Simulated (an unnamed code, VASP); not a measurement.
# Cross-check of BP between VASP and the unnamed code, part 2 of 2

One calculation is typed for both programs; each brings its own data sets. How far apart do they land? The cell is taken from a series of runs on this material, whose earlier steps may have relaxed, scaled, displaced or heated it; both programs get it as it stands.

VASP 6.6.1 and the unnamed code.

So far: The starting structure; VASP: G0W0 gap, PBEsol.

## 3. The unnamed code: G0W0 gap, PBEsol

Level of this step: the unnamed code beside VASP: G0W0 on Kohn-Sham DFT, plane waves, PBEsol (unnamed code).

The unnamed code runs on its PAW soft_1 files.

The same cell, functional and mesh now go to the unnamed code, which takes its cutoff from its data sets.

input.yaml

```yaml
crystal:
  lattice:
    - [3.1917572762, 0.0, 0.0]
    - [-1.5958786381, 2.7641428839, 0.0]
    - [0.0, 0.0, 30.2]
  atoms:
    - { symbol: B, position: [0.3333333333, 0.6666666667, 0.4431928281] }
    - { symbol: P, position: [0.6666666667, 0.3333333333, 0.4424602875] }
    - { symbol: B, position: [0.0, 0.0, 0.5575397125] }
    - { symbol: P, position: [0.3333333333, 0.6666666667, 0.5565501391] }
  periodic: [true, true, false]
kpoints:
  mp_grid: { grid: [6, 6, 1] }
hamiltonian:
  xc: pbesol
  pseudopotentials: { kind: paw, paw: { folder: soft_1 }, xc_functional: pbe }
scf:
  occupations: { method: fixed }
  convergence: { dr2_threshold: 1.0e-10 }
gw:
  n_empty_bands: 392
  ecut_chi: 75.0
  qp_bands: [v2, c2]
  qp_kpoints: band_edges
  screening: { model: contour_deformation }
```

Started as:

```bash
dft run input.yaml --threads 4 --pin off --max-ram 17510MiB --backend cpu --events-out ev --progress --plain --runs-dir out
```

Numbers of over 12 decimals in the logs are rounded to 6 here.

The program printed:

```text
Engine: dft, x86_64-unknown-linux-gnu
Pseudopotentials: kind: paw
Pseudopotential: B, paw, valence charge 3, recommended cutoff 420 eV (normal), soft_1/B.paw
Pseudopotential: P, paw, valence charge 5, recommended cutoff 420 eV (normal), soft_1/P.paw
Functional definition: PBEsol
  exchange = pbesol_x
  correlation = pbesol_c
Crystal: 4 atoms, lattice volume = 266.439 Å³
Basis set: ecut = 420 eV, 5273 PW (Γ)
Bands: 12, of which v1, the nominal top of the filled ones, is band 8 counted from 1 (7 counted from 0)
Symmetry: 6 space group operations
Space group: P3m1 (ITA 156), of the structure as read, at distance tolerance 6.4e-5 Å
k-points: 7 of 36 (time reversal used)
Non-local potential: B, projectors of the file, l = 0: 2, l = 1: 2, l = 2: 1
Non-local potential: P, projectors of the file, l = 0: 2, l = 1: 2, l = 2: 1
PAW form: soft (Blöchl's): semilocal exchange-correlation on the pseudo side does not see the compensation charge
PAW frozen core: B, regenerated for the run's functional, and the local potential with it (the file was generated under x = pbe(κ = 0.804, μ = 0.219515), c = pbe(β = 0.066725))
PAW frozen core: P, regenerated for the run's functional, and the local potential with it (the file was generated under x = pbe(κ = 0.804, μ = 0.219515), c = pbe(β = 0.066725))
PAW one-centre angular grid: B, 110 points (default); XC on 64 Gauss nodes
PAW one-centre angular grid: P, 110 points (default); XC on 64 Gauss nodes
Initial density: superposition of atomic densities (neutral atoms: chi_scale 0, normalization atom)
Initial wavefunctions: pseudopotential atomic-orbital guess
Functional: x = pbesol(κ = 0.804, μ = 0.123457), c = pbesol(β = 0.046)
SCF iter   1: F=—  HF=-1786.865341 eV  |F-HF|=—  |Δ(HF+E_count)|=         —  Δρ=3.88e-2  dr2=4.66e0  ethr=3.10e-3  ⟨swp⟩=7.7  Hψ=695  notcnv=0  defer=11
preconditioner: auto → none  [insulator: Δε(μ)=0.041 eV  Ē_g=10.154 eV  n_scr=16 (ndim 8)  ℏωp=9.1 eV  f_vac=0.717  ε∞_Penn≈1.8]
SCF iter   2: F=—  HF=-1785.429762 eV  |F-HF|=—  |Δ(HF+E_count)|=    1.44e0  Δρ=1.47e-2  dr2=6.24e-1  ethr=3.10e-3  ⟨swp⟩=5.1  Hψ=340  notcnv=0  defer=12
SCF iter   3: F=—  HF=-1785.340593 eV  |F-HF|=—  |Δ(HF+E_count)|=   8.92e-2  Δρ=6.52e-3  dr2=5.26e-1  ethr=3.10e-3  ⟨swp⟩=4.6  Hψ=256  notcnv=0  defer=12
SCF iter   4: F=—  HF=-1785.348585 eV  |F-HF|=—  |Δ(HF+E_count)|=   7.99e-3  Δρ=5.60e-3  dr2=1.22e0  ethr=3.10e-3  ⟨swp⟩=4.3  Hψ=247  notcnv=0  defer=13  recentre
SCF iter   5: F=—  HF=-1785.271186 eV  |F-HF|=—  |Δ(HF+E_count)|=   7.74e-2  Δρ=2.78e-3  dr2=9.26e-2  ethr=3.10e-3  ⟨swp⟩=3.3  Hψ=236  notcnv=0  defer=13
SCF iter   6: F=—  HF=-1785.262127 eV  |F-HF|=—  |Δ(HF+E_count)|=   9.06e-3  Δρ=1.27e-3  dr2=3.18e-2  ethr=5.79e-4  ⟨swp⟩=2.4  Hψ=133  notcnv=0  defer=14
SCF iter   7: F=—  HF=-1785.257269 eV  |F-HF|=—  |Δ(HF+E_count)|=   4.86e-3  Δρ=3.20e-4  dr2=5.93e-4  ethr=1.98e-4  ⟨swp⟩=3.6  Hψ=169  notcnv=0  defer=13
SCF iter   8: F=—  HF=-1785.257328 eV  |F-HF|=—  |Δ(HF+E_count)|=   5.92e-5  Δρ=1.86e-4  dr2=7.92e-4  ethr=3.70e-6  ⟨swp⟩=4.0  Hψ=237  notcnv=0  defer=13
SCF iter   9: F=—  HF=-1785.257224 eV  |F-HF|=—  |Δ(HF+E_count)|=   1.04e-4  Δρ=1.10e-4  dr2=3.56e-4  ethr=3.70e-6  ⟨swp⟩=2.6  Hψ=123  notcnv=0  defer=14
SCF iter  10: F=—  HF=-1785.257172 eV  |F-HF|=—  |Δ(HF+E_count)|=   5.21e-5  Δρ=2.33e-5  dr2=6.99e-6  ethr=2.22e-6  ⟨swp⟩=2.0  Hψ=112  notcnv=0  defer=14
SCF iter  11: F=—  HF=-1785.257172 eV  |F-HF|=—  |Δ(HF+E_count)|=   8.41e-8  Δρ=1.37e-5  dr2=1.40e-6  ethr=4.37e-8  ⟨swp⟩=3.7  Hψ=196  notcnv=0  defer=13
SCF iter  12: F=—  HF=-1785.257171 eV  |F-HF|=—  |Δ(HF+E_count)|=   3.68e-7  Δρ=5.06e-6  dr2=2.31e-7  ethr=8.72e-9  ⟨swp⟩=3.1  Hψ=151  notcnv=0  defer=10
SCF iter  13: F=—  HF=-1785.257171 eV  |F-HF|=—  |Δ(HF+E_count)|=   4.68e-8  Δρ=1.10e-6  dr2=9.35e-9  ethr=1.44e-9  ⟨swp⟩=3.0  Hψ=158  notcnv=0  defer=10
SCF iter  14: F=—  HF=-1785.257171 eV  |F-HF|=—  |Δ(HF+E_count)|=   1.29e-9  Δρ=3.47e-7  dr2=3.44e-10  ethr=5.85e-11  ⟨swp⟩=3.1  Hψ=173  notcnv=0  defer=10
SCF iter  15: F=-1785.257171 eV  HF=-1785.257171 eV  |F-HF|=4.37e-11  |Δ(HF+E_count)|=  2.55e-11  Δρ=1.16e-7  dr2=7.58e-11  ethr=1.00e-12  ⟨swp⟩=12.7  Hψ=675  notcnv=0
SCF 1 converged in 15 iterations: F = -1785.257171 eV  dr2 = 7.58e-11
  greatest PAW one-centre occupation: 0.767 electrons in one spin orbital (limit 2), on the P atom at site 3 (counted from 0), in its partial waves of l = 0
NSCF: frozen V_eff on 7 k-points
G₀W₀ screening: q 1/7
[... further progress lines ...]
SCF converged after 15 iterations
Free energy (F): -1785.257171 eV
Harris-Foulkes:  -1785.257171 eV  (|F-HF|=4.37e-11)
Internal energy: -1785.257171 eV  (E = F + TS)
E sigma→0 (E₀):  -1785.257171 eV
Fermi energy:    -5.127817 eV
--- Per-component energies (eV) ---
  E_band       = -180.206423
  E_kinetic    = 236.322217
  E_local      = -14620.601819  (includes V_loc(G=0)·N_el)
  E_nonlocal   = 81.896619
  E_hartree    = 7170.291292
  E_xc         = -208.603351
  E_vxc        = -197.705961  (∫ρ·V_xc dr)
  E_paw        = -1236.718057  (= ΣΔE_a)
  E_vpaw       = -20.700010  (= ΣTr[D̂ρ^β])
  E_aug_tail   = 0.000012  (compensation charges beyond the density's cutoff)
  E_ewald      = 6792.034301
  E_core_change = 0.121614  (= ΣΔE_core)
  E_smearing   = -0.000000  (= −TS)
  E_closure    = -0.000000  (closes the sum)
  Σ components = -1785.257171   (vs F -1785.257171, Δ=0.00e0)
--- Band table (eV; the first three rows and the last of 7) ---
  k-point 0: bands = [... 4 lower, -6.9708, -6.9708, -6.6709, -6.6709, -1.3382 (-1.3384°), -0.6878, -0.6878, -0.5303]
  k-point 1: bands = [... 4 lower, -8.4762, -8.1556, -7.6719, -7.3599, -1.4012 (-1.4012°), -1.0594 (-1.0594°), -0.7242, 0.0149]
  k-point 2: bands = [... 4 lower, -8.6404, -8.3852, -8.3197, -6.9084, -2.3672, -2.1617, -1.7622, -1.1353]
  k-point 6: bands = [... 4 lower, -11.7392, -11.4386, -5.6892, -5.1278, -4.5528, -3.8713, 0.8275, 1.2747]
  ° read free of the cell's end (the report's vacuum.weakly_bound_levels)
--- G₀W₀: contour deformation, 7 samples at zero and on the imaginary axis and 2 off it, 36 q-points, 392 empty bands' worth ---
  eigenvalues of the whole cell's RPA ε∞ on this k-mesh (on a slab, of 1 + 4πα/V) = 1.1796, 7.1347, 7.1347; static W/v taken at q = 0 is 0.347677
  gw.qp_kpoints: band_edges: 5 of 7 stored k-points solved, in 1 pass; an edge of the gap read off the rows below is read off those points alone
    valence top: of the k-points left out ik 2 came nearest to being solved in a further pass, in band 8 (counted from 1, as in the quasiparticle table): it holds the edge there only if its correction is more favourable than any solved in that band by at least 1.781 eV; those differ by 0.072 eV
    conduction bottom: of the k-points left out ik 2 came nearest to being solved in a further pass, in band 9 (counted from 1, as in the quasiparticle table): it holds the edge there only if its correction is more favourable than any solved in that band by at least 1.924 eV; those differ by 0.500 eV
  `?` marks the rows in doubt; gw_qp.tsv's column doubts and the gw_qp event give each row's grounds
    ik  band        ε_KS         Σx   Σc(E_QP)       V_xc       Z   E_QP_lin       E_QP  E_QP is
     0     7     -6.6709   -17.7933     2.3490   -15.1579  0.6539    -6.9712    -6.9573  root
     0     8     -6.6709   -17.7933     2.3490   -15.1579  0.6539    -6.9712    -6.9573  root
     0     9     -1.3382    -2.4541    -2.9260    -5.3730  0.7237    -1.3454    -1.3454  root
     0    10     -0.6878    -7.7771    -5.0111   -13.3093  0.6373    -0.0587    -0.1666  root ?
     1     7     -7.6719   -17.7768     2.5752   -14.9075  0.6377    -7.9809    -7.9661  root
     1     8     -7.3599   -17.7872     2.5536   -14.9326  0.6432    -7.6761    -7.6609  root
     1     9     -1.4012    -7.4927    -4.7638   -12.7493  0.6506    -0.8332    -0.9085  root ?
     1    10     -1.0594    -6.8675    -4.5442   -11.8702  0.6547    -0.5485    -0.6009  root ?
     3     7     -6.7856   -13.5987     1.4973   -11.8610  0.6310    -7.0365    -7.0260  root
     3     8     -6.0573   -13.3945     1.1169   -12.0456  0.6426    -6.2969    -6.2892  root
     3     9     -3.8840    -7.5617    -3.4631   -11.2678  0.6584    -3.6328    -3.6410  root
     3    10     -3.4444    -7.5988    -3.6255   -11.4949  0.6442    -3.1690    -3.1737  root
     5     7     -7.1155   -13.4466     1.6473   -11.5587  0.6236    -7.3648    -7.3561  root
     5     8     -5.8871   -13.5973     1.0275   -12.3388  0.6447    -6.1256    -6.1180  root
     5     9     -3.5890    -7.5060    -3.6191   -11.3918  0.6513    -3.3124    -3.3224  root
     5    10     -2.7939    -7.7587    -3.9785   -12.0190  0.6327    -2.5005    -2.5122  root
     6     7     -5.6892   -12.8924     0.4688   -12.2612  0.6543    -5.8548    -5.8515  root
     6     8     -5.1278   -13.6559     0.7224   -12.7049  0.6526    -5.3638    -5.3564  root
     6     9     -4.5528    -7.6197    -3.2023   -11.0764  0.6545    -4.2887    -4.2983  root
     6    10     -3.8713    -8.4137    -3.2082   -11.8558  0.6554    -3.6297    -3.6373  root
```

Elapsed: 47 s, on 4 threads of Intel Xeon 6975P-C (Granite Rapids), shared host; peak memory 3.2 GiB.

Reading the cycles: dr2 is the Hartree energy of the density residual (eV), the measure of convergence; HF is the Harris–Foulkes estimate of the energy, which meets the free energy F at convergence.

## 4. Side by side

Known differences besides the potentials themselves: fixed occupations in the unnamed code, narrow Gaussian smearing in VASP; the unnamed code cuts the interaction across the vacuum, VASP repeats the sheet without a dipole correction; the cutoff is 420 eV in the unnamed code and 340 eV in VASP; the unnamed code makes its cores anew for this functional, VASP keeps those of its PBE data sets; VASP leaves aspherical gradient terms in its spheres out (LASPH is not set), the unnamed code keeps them; the unnamed code integrates over frequency by contour deformation, VASP on a grid of NOMEGA points; the unnamed code's G0W0 levels solve the quasiparticle equation, VASP's are linearised. Total energies have different zeros and are not compared.

Compared:

```
                   quantity  unnamed  VASP  difference
  G0W0 gap on the mesh (eV)    1.06  1.37       -0.31
Kohn-Sham gap under it (eV)    0.58  0.58        0.00
```

Where the cell holds vacuum, a pressure given here is an average over it and none of the material.

## 5. Summary of results

- difference in G0W0 gap on the mesh (G0W0 gap, PBEsol): -0.31 eV

**Reading.** The difference in G0W0 gap on the mesh is -0.31 eV (G0W0 gap, PBEsol). What causes the difference of the G0W0 gap, PBEsol pair stays open here. Such differences can come from data sets, numerical settings and the points named under the comparisons, not from the functional's error against experiment.

[Lines on the potential files, build, host, timing and source positions are cut from VASP's logs without a mark.]

[Logs are printed without paths, hosts, clocks, repeated set-up lines and the standing remarks that a program may print on its own settings, such as how far it seeks lower states.]

[Hosts, paths, dates, database ids (printed as entryN), source tags and the programs' standing remarks are cut or masked in the printed files.]

[VASP runs that did not converge can be left out without a line of their own.]
